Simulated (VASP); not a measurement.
# ZnAs2Pb2 (P-6m2) in VASP: a series of runs

Runs on ZnAs2Pb2. Level: PBE. Tasks: single point, relaxation of cell and atoms.

All numbers are computed with VASP 6.6.1; they aren't measurements. Logs are shortened: lines on timing, memory, paths and dates and some standing lists are left out, and cuts for length are marked.

## Step 1: The cell of the first run

The structure is hexagonal, space group P-6m2 (No. 187). The conventional cell has a = 4.247 Å, b = 4.247 Å, c = 8.625 Å, α = 90.00°, β = 90.00°, γ = 120.00°. Within 4.0 Å of Pb (site symmetry 3m) lie 6 As at 3.01 to 3.55 Å and 1 Pb at 3.49 Å and 3 Zn at 3.55 Å. As (site symmetry -6m2) has 3 Zn at 2.45 Å within 3.2 Å. As (site symmetry -6m2) has 6 Pb at 3.01 Å within 4.0 Å. Within 3.2 Å of Zn (site symmetry -6m2) lie 3 As at 2.45 Å.

## Step 2: Single point, PBE

The input, INCAR:

```
SYSTEM = ZnAs2Pb2
PREC     = Accurate       ! precision mode
ENCUT    = 520            ! plane-wave cutoff, eV
EDIFF    = 1E-6           ! SCF threshold, eV
ISMEAR   = -1             ! smearing method
SIGMA    = 0.05           ! smearing width, eV
LREAL    = .False.        ! projectors in reciprocal space
LASPH    = .True.         ! aspherical terms in the spheres
NELM     = 80             ! most SCF steps
ALGO     = Normal         ! electronic algorithm
ISIF     = 2              ! what is computed and relaxed
LWAVE    = .False.        ! write WAVECAR
LCHARG   = .True.         ! write CHGCAR
GGA      = PE             ! functional
LELF     = .True.         ! ELF
LVHAR    = .True.       
NBANDS   = 33             ! bands
```

The input, KPOINTS:

```
regular mesh
0
Gamma
  8 8 4
  0 0 0
```

The input, POSCAR:

```
ZnAs2Pb2
1.0
    4.2465308859      0.0000000000      0.0000000000
   -2.1232654430      3.6776036252      0.0000000000
    0.0000000000      0.0000000000      8.6245828855
Pb As Zn
2 2 1
Direct
    0.0000000000      0.0000000000      0.2977506789
    0.0000000000      0.0000000000      0.7022493211
    0.3333333333      0.6666666667      0.0000000000
    0.6666666667      0.3333333333      0.5000000000
    0.6666666667      0.3333333333      0.0000000000
```

Potentials or basis: VASP PAW PBE potentials, release 64 (Pb_d, As, Zn).

Command:

```console
cat potpaw_PBE.64/Pb_d/POTCAR potpaw_PBE.64/As/POTCAR potpaw_PBE.64/Zn/POTCAR > POTCAR
mpirun -np 1 vasp_std > vasp.out
```

OUTCAR:

```text
SYSTEM = ZnAs2Pb2
   PREC = Accurate
   ENCUT = 520
   EDIFF = 1E-6
   ISMEAR = -1
   LREAL = .False.
   LASPH = .True.
   NELM = 80
   ISIF = 2
   GGA = PE

 ion  position               nearest neighbor table
   1  0.000  0.000  0.298-   4 3.01   4 3.01   4 3.01   2 3.49   5 3.55   5 3.55   5 3.55
   2  0.000  0.000  0.702-   4 3.01   4 3.01   4 3.01   1 3.49   5 3.55   5 3.55   5 3.55
   3  0.333  0.667  0.000-   5 2.45   5 2.45   5 2.45
   4  0.667  0.333  0.500-   1 3.01   2 3.01   1 3.01   2 3.01   1 3.01   2 3.01
   5  0.667  0.333  0.000-   3 2.45   3 2.45   3 2.45   1 3.55   2 3.55   1 3.55   2 3.55   1 3.55
                             2 3.55

  LATTYP: Found a hexagonal cell.
 ALAT       =     4.2465308859
 C/A-ratio  =     2.0309714252

  Lattice vectors:

 A1 = (   4.2465308859,   0.0000000000,   0.0000000000)
 A2 = (  -2.1232654430,   3.6776036252,   0.0000000000)
 A3 = (   0.0000000000,   0.0000000000,   8.6245828855)

Analysis of symmetry for initial positions (statically):
=====================================================================
 Subroutine PRICEL returns:
 Original cell was already a primitive cell.

 Routine SETGRP: Setting up the symmetry group for a
 hexagonal supercell.

 Subroutine GETGRP returns: Found 12 space group operations
 (whereof 12 operations were pure point group operations)
 out of a pool of 24 trial point group operations.

The static configuration has the point symmetry D_3h.

Analysis of symmetry for dynamics (positions and initial velocities):
=====================================================================
 Subroutine PRICEL returns:
 Original cell was already a primitive cell.

 Routine SETGRP: Setting up the symmetry group for a
 hexagonal supercell.

 Subroutine GETGRP returns: Found 12 space group operations
 (whereof 12 operations were pure point group operations)
 out of a pool of 24 trial point group operations.

The dynamic configuration has the point symmetry D_3h.

 Subroutine INISYM returns: Found 12 space group operations
 (whereof 12 operations are pure point group operations),
 and found     1 'primitive' translations

----------------------------------------------------------------------------------------

                                     Primitive cell

  volume of cell :     134.6906

  direct lattice vectors                    reciprocal lattice vectors
     4.246530886  0.000000000  0.000000000     0.235486336  0.135958100  0.000000000
    -2.123265443  3.677603625  0.000000000     0.000000000  0.271916199  0.000000000
     0.000000000  0.000000000  8.624582886     0.000000000  0.000000000  0.115947636

  length of vectors
     4.246530886  4.246530886  8.624582886     0.271916199  0.271916199  0.115947636

  position of ions in fractional coordinates (direct lattice)
     0.000000000  0.000000000  0.297750679
     0.000000000  0.000000000  0.702249321
     0.333333333  0.666666667  0.000000000
     0.666666667  0.333333333  0.500000000
     0.666666667  0.333333333  0.000000000

  ion indices of the primitive-cell ions
   primitive index   ion index
                 1           1
                 2           2
                 3           3
                 4           4
                 5           5

----------------------------------------------------------------------------------------

 KPOINTS: regular mesh

Automatic generation of k-mesh.
 Grid dimensions read from file:
 generate k-points for:    8    8    4

 Generating k-lattice:

  Cartesian coordinates                     Fractional coordinates (reciprocal lattice)
     0.029435792  0.016994762  0.000000000     0.125000000  0.000000000  0.000000000
     0.000000000  0.033989525  0.000000000     0.000000000  0.125000000  0.000000000
     0.000000000  0.000000000  0.028986909     0.000000000  0.000000000  0.250000000

  Length of vectors
     0.033989525  0.033989525  0.028986909

  Shift w.r.t. Gamma in fractional coordinates (k-lattice)
     0.000000000  0.000000000  0.000000000

 Subroutine IBZKPT returns following result:
 ===========================================

 Found     30 irreducible k-points:

 Following reciprocal coordinates:
            Coordinates               Weight
  0.000000  0.000000  0.000000      1.000000
  0.125000  0.000000  0.000000      6.000000
  0.250000  0.000000  0.000000      6.000000
  0.375000  0.000000  0.000000      6.000000
  0.500000  0.000000  0.000000      3.000000
  0.125000  0.125000  0.000000      6.000000
[... 16 lines left out ...]
  0.250000  0.000000  0.500000      6.000000
  0.375000  0.000000  0.500000      6.000000
 [... further k-points ...]
   k-points           NKPTS =     30   k-points in BZ     NKDIM =     30   number of bands    NBANDS=     33
   number of dos      NEDOS =    301   number of ions     NIONS =      5
   total plane-waves  NPLWV =  65536
   dimension x,y,z NGX =    32 NGY =   32 NGZ =   64
   dimension x,y,z NGXF=    64 NGYF=   64 NGZF=  128
   ions per type =               2   2   1
   NGX,Y,Z   is equivalent  to a cutoff of  12.53, 12.53, 12.34 a.u.
   NGXF,Y,Z  is equivalent  to a cutoff of  25.06, 25.06, 24.67 a.u.
 SYSTEM =  ZnAs2Pb2
   PREC   = accura    normal or accurate (medium, high low for compatibility)
   ISTART =      0    job   : 0-new  1-cont  2-samecut
   ICHARG =      2    charge: 1-file 2-atom 10-const
   ISPIN  =      1    spin polarized calculation?
   LNONCOLLINEAR =      F non collinear calculations
   LSORBIT =      F    spin-orbit coupling
   LASPH  =      T    aspherical Exc in radial PAW
   ENCUT  =  520.0 eV  38.22 Ry    6.18 a.u.   7.90  7.90 16.04*2*pi/ulx,y,z
   NELM   =     80;   NELMIN=  2; NELMDL= -5     # of ELM steps
   EDIFF  = 0.1E-05   stopping-criterion for ELM
   LREAL  =      F    real-space projection
   EDIFFG = 0.1E-04   stopping-criterion for IOM
   NSW    =      0    number of steps for IOM
   IBRION =     -1    ionic relax: 0-MD 1-quasi-New 2-CG
   NFREE  =      0    steps in history (QN), initial steepest desc. (CG)
   ISIF   =      2    stress and relaxation
   ISYM   =      2    0-nonsym 1-usesym 2-fastsym
   POTIM  = 0.5000    time-step for ionic-motion
   TEBEG  =    0.0;   TEEND  =   0.0 temperature during run
   PSTRESS=    0.0 pullay stress
   NELECT =      50.0000    total number of electrons
   NUPDOWN=      -1.0000    fix difference up-down
   EMIN   =  10.00;   EMAX   =-10.00  energy-range for DOS
   EFERMI =   0.00;   METHOD = LEGACY
   ISMEAR =    -1;   SIGMA  =   0.05  broadening in eV -4-tet -1-fermi 0-gaus
   EFERMI_NEDOS =   21; number of points for ismear=-14 and -15
   IALGO  =     38    algorithm
   IMIX   =      4    mixing-type and parameters
     AMIX     =   0.40;   BMIX     =  1.00
     AMIX_MAG =   1.60;   BMIX_MAG =  1.00
  volume/ion in A,a.u.               =      26.94       181.79
  Fermi-wavevector in a.u.,A,eV,Ry     =   1.176574  2.223402 18.834888  1.384325
  Thomas-Fermi vector in A             =   2.312935
   LORBIT       =      0    0 simple, 1 ext, 2 COOP (PROOUT), +10 PAW based schemes
   GGA     = PE    functional components
   LHFCALC =     F    Hartree Fock is set to
   AEXX    =    0.0000 exact exchange contribution
   IVDW    =     0    specifies the selected vdW correction
   LEPSILON=     F    determine dielectric tensor
   LRPA    =     F    only Hartree local field effects (RPA)
 non-spin polarized calculation
  energy-cutoff  :      520.00
  volume of cell :      134.69
 maximum number of plane-waves:      3649
 NGX is ok and might be reduce to    32
   NGX = 15   NGY = 15   NGZ = 33

 number of electron      50.0000027 magnetization

 Free energy of the ion-electron system (eV)
  ---------------------------------------------------
  ext. energy  EPLUGINS =         0.00000000
  ---------------------------------------------------
  free energy    TOTEN  =       -17.90826375 eV

  energy without entropy =      -17.89899828  energy(sigma->0) =      -17.90363102

 E-fermi :   4.6602     XC(G=0):  -9.6038

 val. band max:        4.6373402214   @ k =   0.1250   0.1250   0.5000
 cond. band min:       4.6844382255   @ k =   0.1250   0.0000   0.0000
 fundamental gap:      0.0470980041
 Fermi energy:         4.6601700770

 k-point     1 :       0.0000    0.0000    0.0000
  band No.  band energies     occupation
      1     -12.4178      2.00000
      2     -12.3656      2.00000
      3     -12.3656      2.00000
      4     -12.3493      2.00000
      5     -12.3493      2.00000
      6     -12.3465      2.00000
[... 25 lines left out ...]
     32       9.1639      0.00000
     33       9.7262      0.00000

 k-point     2 :       0.1250    0.0000    0.0000
  band No.  band energies     occupation
      1     -12.4149      2.00000
      2     -12.3727      2.00000
      3     -12.3625      2.00000
      4     -12.3506      2.00000
      5     -12.3494      2.00000
      6     -12.3443      2.00000
[... 25 lines left out ...]
     32       8.8903      0.00000
     33       9.4266      0.00000

 k-point     3 :       0.2500    0.0000    0.0000
  band No.  band energies     occupation
      1     -12.4094      2.00000
      2     -12.3907      2.00000
      3     -12.3606      2.00000
      4     -12.3546      2.00000
      5     -12.3533      2.00000
      6     -12.3332      2.00000
[... 25 lines left out ...]
     32       9.1889      0.00000
     33      10.3528      0.00000

 k-point     4 :       0.3750    0.0000    0.0000
  band No.  band energies     occupation
      1     -12.4148      2.00000
      2     -12.3996      2.00000
      3     -12.3622      2.00000
      4     -12.3594      2.00000
      5     -12.3550      2.00000
      6     -12.3185      2.00000
[... 673 lines left out ...]
     32       8.8190      0.00000
     33      10.1485      0.00000

 k-point    23 :       0.2500    0.0000    0.5000
  band No.  band energies     occupation
      1     -12.4061      2.00000
      2     -12.3884      2.00000
      3     -12.3597      2.00000
      4     -12.3551      2.00000
      5     -12.3526      2.00000
      6     -12.3331      2.00000
[... 25 lines left out ...]
     32       9.2852      0.00000
     33       9.4757      0.00000

 k-point    24 :       0.3750    0.0000    0.5000
  band No.  band energies     occupation
      1     -12.4121      2.00000
      2     -12.3961      2.00000
      3     -12.3611      2.00000
      4     -12.3602      2.00000
      5     -12.3540      2.00000
      6     -12.3196      2.00000
[... 25 lines left out ...]
     32       9.5036      0.00000
     33       9.9756      0.00000

 [... further k-points ...]

------------------------ aborting loop because EDIFF is reached ----------------------------------------

  FORCE on cell =-STRESS in cart. coord.  units (eV):
  Direction    XX          YY          ZZ          XY          YZ          ZX
  --------------------------------------------------------------------------------------
  -------------------------------------------------------------------------------------
  Total        0.0610770      0.0610770      0.0070627     -0.0000000      0.0000000      0.0000000
  in kB        0.7265254      0.7265254      0.0840126     -0.0000000      0.0000000      0.0000000
  external PRESSURE =       0.5123545 kB  Pullay stress =       0.0000000 kB

 VOLUME and BASIS-vectors are now :
 -----------------------------------------------------------------------------
  energy-cutoff  :      520.00
  volume of cell :      134.69
      direct lattice vectors                 reciprocal lattice vectors
     4.246530886  0.000000000  0.000000000     0.235486336  0.135958100  0.000000000
    -2.123265443  3.677603625  0.000000000     0.000000000  0.271916199  0.000000000
     0.000000000  0.000000000  8.624582886     0.000000000  0.000000000  0.115947636

 POSITION                                       TOTAL-FORCE (eV/Angst)
 -----------------------------------------------------------------------------------
      0.00000      0.00000      2.56798         0.000000     -0.000000     -0.002895
      0.00000      0.00000      6.05661        -0.000000     -0.000000      0.002895
     -0.00000      2.45174      0.00000         0.000000      0.000000      0.000000
      2.12327      1.22587      4.31229         0.000000      0.000000      0.000000
      2.12327      1.22587      0.00000        -0.000000      0.000000      0.000000
 -----------------------------------------------------------------------------------
    total drift:                                0.000003     -0.000002     -0.000000

  FREE ENERGIE OF THE ION-ELECTRON SYSTEM (eV)
  ---------------------------------------------------
  free  energy   TOTEN  =       -17.9082637510 eV

  energy  without entropy=      -17.8989982837  energy(sigma->0) =      -17.90363102
```

Wall time 62 s (1 thread of Intel Xeon 6975P-C (Granite Rapids), shared host); peak memory 0.33 GiB.

What came out:

```yaml
Free_energy: -17.9083 eV
Pressure: 0.1 GPa
Band_gap_on_the_k_mesh: zero (bands 25 and 26 overlap by 0.14 eV)
```

Forces in eV/Å, atoms in the order of the input:
```
Pb   0.000  0.000 -0.003
Pb   0.000  0.000  0.003
As   0.000  0.000  0.000
As   0.000  0.000  0.000
Zn   0.000  0.000  0.000
```

Caveat: spin-orbit coupling is left out, which moves the levels of the heavy elements.

## Step 3: Relaxation of cell and atoms, PBE

This run uses another cell than the first one, of 21.72 Å³/atom.

The input, INCAR:

```
SYSTEM = ZnAs2Pb2
ALGO     = Normal         ! electronic algorithm
EDIFF    = 1E-6           ! SCF threshold, eV
EDIFFG   = -0.015         ! ionic threshold
ENCUT    = 600            ! plane-wave cutoff, eV
GGA      = PE             ! functional
IBRION   = 2              ! ionic algorithm
ISIF     = 3              ! what is computed and relaxed
ISMEAR   = -1             ! smearing method
LASPH    = .TRUE.         ! aspherical terms in the spheres
LCHARG   = .FALSE.        ! write CHGCAR
LREAL    = .FALSE.        ! projectors in reciprocal space
LWAVE    = .FALSE.        ! write WAVECAR
NELM     = 100            ! most SCF steps
NSW      = 90             ! ionic steps
PREC     = Accurate       ! precision mode
SIGMA    = 0.05           ! smearing width, eV
```

The input, KPOINTS:

```
k-points
0
G
  8 8 4
  0 0 0
```

The input, POSCAR:

```
ZnAs2Pb2
1.0
    4.0230000000      0.0000000000      0.0000000000
   -2.0115000000      3.4840201990      0.0000000000
    0.0000000000      0.0000000000      7.7490000000
Pb As Zn
2 2 1
Direct
    0.0000000000      0.0000000000      0.2933000000
    0.0000000000      0.0000000000      0.7067000000
    0.3333333330      0.6666666670      0.0000000000
    0.6666666670      0.3333333330      0.5000000000
    0.6666666670      0.3333333330      0.0000000000
```

Potentials or basis: VASP PAW PBE potentials, release 64 (Pb_d, As, Zn).

Command:

```console
cat potpaw_PBE.64/Pb_d/POTCAR potpaw_PBE.64/As/POTCAR potpaw_PBE.64/Zn/POTCAR > POTCAR
mpirun -np 1 vasp_std > vasp.out
```

Run time: 8.6 min. Hardware: 1 thread of Intel Xeon 6975P-C (Granite Rapids), shared host; peak memory 0.34 GiB.

The run converged. Its results:

```yaml
Free_energy: -17.9025 eV
Relaxed_volume: 26.97 Å³/atom
Relaxed_cell: a = 4.250 Å, b = 4.250 Å, c = 8.623 Å, α = 90.00°, β = 90.00°, γ = 120.00°
Space_group_after_relaxing_to_0.1_Å: P-6m2 (No. 187)
Energy_gained_by_relaxing: 215.5 meV/atom
Ionic_steps: 13
Pressure_after_relaxing: 0.0 GPa
Largest_force_after_relaxing: 0.006 eV/Å
Band_gap_on_the_k_mesh: zero (bands 25 and 26 overlap by 0.14 eV)
```

Forces on the atoms (eV/Å):
```
Pb   0.000  0.000 -0.006
Pb   0.000  0.000  0.006
As   0.000  0.000  0.000
As   0.000  0.000  0.000
Zn   0.000  0.000  0.000
```

The path:
```csv
step,energy change (eV),largest force (eV/Å),pressure (GPa),volume (Å³)
1,0.0000,1.0184,16.44,108.61
2,-0.8035,0.6667,-4.36,147.55
3,-1.0441,0.2707,0.19,132.22
4,-1.0440,0.2883,-0.05,132.72
5,-1.0539,0.2364,-0.09,133.12
6,-1.0704,0.1143,-0.10,134.05
7,-1.0737,0.1459,-0.06,135.84
8,-1.0771,0.0358,-0.07,135.09
9,-1.0771,0.0436,-0.09,135.14
10,-1.0776,0.0144,0.12,134.62
11,-1.0777,0.0203,0.07,134.73
12,-1.0776,0.0137,-0.05,135.03
13,-1.0777,0.0058,0.01,134.86
```

Final structure:
```yaml
crystal:
  lattice:
    - [4.24969, 0.00000, 0.00000]
    - [-2.12484, 3.68034, 0.00000]
    - [0.00000, 0.00000, 8.62256]
  atoms:
    - { symbol: Pb, position: [0.00000, 0.00000, 0.29779] }
    - { symbol: Pb, position: [0.00000, 0.00000, 0.70221] }
    - { symbol: As, position: [0.33333, 0.66667, 0.00000] }
    - { symbol: As, position: [0.66667, 0.33333, 0.50000] }
    - { symbol: Zn, position: [0.66667, 0.33333, 0.00000] }
```

Levels at points of the mesh, in eV from the Fermi level:
```
           k point  band 21  band 22  band 23  band 24  band 25  band 26  band 27  band 28  band 29  band 30
(0.00, 0.00, 0.00)    -0.72    -0.72    -0.48    -0.48    -0.31     0.97     2.02     2.65     2.65     3.03
(0.50, 0.00, 0.00)    -3.54    -2.43    -1.95    -1.40    -0.59    -0.12     1.26     1.57     2.62     3.12
(0.00, 0.00, 0.50)    -0.69    -0.69    -0.52    -0.49    -0.49     0.97     2.21     2.50     2.50     2.95
(0.50, 0.00, 0.50)    -2.80    -2.79    -2.11    -2.01    -1.91     1.17     1.39     2.10     2.27     2.82
```

Caveat: the volume moved by over 15 % at a fixed basis, so the end points are rough; spin-orbit coupling is left out, which moves the levels of the heavy elements.

The gap in the log of VASP goes by the Fermi energy; the results here count the filled bands.